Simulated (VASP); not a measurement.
# MgCl₂: screened Coulomb integrals of an active space by constrained RPA: how much room the molecule needs

MgCl₂, molecule in box, 3 atoms in the cell. PBE, constrained RPA for the effective Coulomb interaction; PAW potentials Cl_GW, Mg_GW (PBE set).

Room added around the molecule (Å): 5; Target states: HOMO-3 to LUMO; Empty bands asked for: 96; Cutoff of the response function (eV): 80.

## Input

INCAR.step1:
```
  ENCUT = 350
  PREC = Accurate
  ISMEAR = -1
  SIGMA = 0.02
  LASPH = T
  EDIFF = 1E-7
  GGA = PE
  ALGO = Normal
  NELM = 150
  LWAVE = T
  LCHARG = F
```

INCAR.step2, as INCAR.step1 but for:
```
- NELM = 150
+ NELM = 40
+ NELMIN = 12
+ NBANDS = 104
+ LOPTICS = T
```

INCAR.step3:
```
  ENCUT = 350
  PREC = Accurate
  ISMEAR = -1
  SIGMA = 0.02
  LASPH = T
  GGA = PE
  ALGO = CRPA
  NBANDS = 104
  ENCUTGW = 80
  PRECFOCK = Fast
  LOCALIZED_BASIS = BLOCH
  LWAVE = F
  LCHARG = F
  NCRPA_BANDS = 5 6 7 8 9
  NTARGET_STATES = 5 6 7 8 9
```

KPOINTS:
```
k-points
0
Gamma
  1 1 1
```

POSCAR:
```
MgCl2
1.0
    5.9300000000      0.0000000000      0.0000000000
    0.0000000000      9.1300000000      0.0000000000
    0.0000000000      0.0000000000      5.9500000000
Cl Mg
2 1
Direct
    0.5787774000      0.7261336300      0.5795630300
    0.4212226000      0.2738663700      0.4204369700
    0.4996374400      0.5000657200      0.4999159700
```

Commands (each step's output is kept before the next begins):
```
cat potpaw_PBE.64/Cl_GW/POTCAR potpaw_PBE.64/Mg_GW/POTCAR > POTCAR
cp INCAR.step1 INCAR
mpirun -np 8 vasp_std > vasp.out
cp INCAR.step2 INCAR
mpirun -np 8 vasp_std > vasp.out
cp INCAR.step3 INCAR
mpirun -np 8 vasp_std > vasp.out
```

## Result

- Screened Coulomb integral, mean over all pairs of target states (eV): 5.69
- Bare Coulomb integral, mean over all pairs (eV): 7.75
- Screened exchange between different states, mean (eV): 0.73
- Bare exchange between different states, mean (eV): 1.18

Target levels:

| Band | Energy (eV) | Occupation |
|---|---|---|
| 5 | -6.06 | 1.00 |
| 6 | -6.05 | 1.00 |
| 7 | -5.96 | 1.00 |
| 8 | -5.95 | 1.00 |
| 9 | -1.58 | 0.00 |

Screened density-density integrals (eV):

| Band | 5 | 6 | 7 | 8 | 9 |
|---|---|---|---|---|---|
| 5 | 6.38 | 5.79 | 5.82 | 6.40 | 4.92 |
| 6 | 5.79 | 6.38 | 6.40 | 5.83 | 4.92 |
| 7 | 5.82 | 6.40 | 6.45 | 5.83 | 4.90 |
| 8 | 6.40 | 5.83 | 5.83 | 6.46 | 4.90 |
| 9 | 4.92 | 4.92 | 4.90 | 4.90 | 5.17 |

Screened exchange integrals (eV):

| Band | 5 | 6 | 7 | 8 | 9 |
|---|---|---|---|---|---|
| 5 | 6.38 | 0.29 | 0.36 | 2.81 | 0.10 |
| 6 | 0.29 | 6.38 | 2.79 | 0.37 | 0.11 |
| 7 | 0.36 | 2.79 | 6.45 | 0.30 | 0.08 |
| 8 | 2.81 | 0.37 | 0.30 | 6.46 | 0.08 |
| 9 | 0.10 | 0.11 | 0.08 | 0.08 | 5.17 |

Bare density-density integrals (eV):

| Band | 5 | 6 | 7 | 8 | 9 |
|---|---|---|---|---|---|
| 5 | 8.86 | 8.16 | 8.24 | 8.93 | 6.23 |
| 6 | 8.16 | 8.87 | 8.92 | 8.25 | 6.24 |
| 7 | 8.24 | 8.92 | 9.03 | 8.30 | 6.18 |
| 8 | 8.93 | 8.25 | 8.30 | 9.05 | 6.19 |
| 9 | 6.23 | 6.24 | 6.18 | 6.19 | 6.76 |

VASP 6.6.1 took 8.4 s on 8 cores (AMD EPYC 7R13 (Zen 3)), a shared host.
